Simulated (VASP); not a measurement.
Consider the following.

```xyz
2
Lattice="0.0000 2.7411 2.7411 2.7411 0.0000 2.7411 2.7411 2.7411 0.0000" Properties=species:S:1:pos:R:3 pbc="T T T"
Mn     0.0000     0.0000     0.0000
As     1.3706     1.3706     1.3706
```
Starting moments (μB, in the order of the record's atoms Mn As): 3.2 -0.2.

The numbers are results of PBEsol GGA, VASP's PBE PAW potentials (set 64) (plane waves; VASP), not measurements. Settings: 400 eV cut-off, Gaussian smearing of 0.050 eV, potentials Mn_pv As.

Task: Estimate the cell moment, band gap (along the path) with the smallest direct gap where there is one.

Result: 
band gap (along the path): none (metal, semimetal or under 0.01 eV)
cell moment: 3.27 μB

Total energies compare only between runs with the same potentials, cut-off and functional.

The structure was generated: MnAs was put into the zinc blende type (F-43m), which need not be its known phase. It was relaxed first, which changed the volume by -22 %.
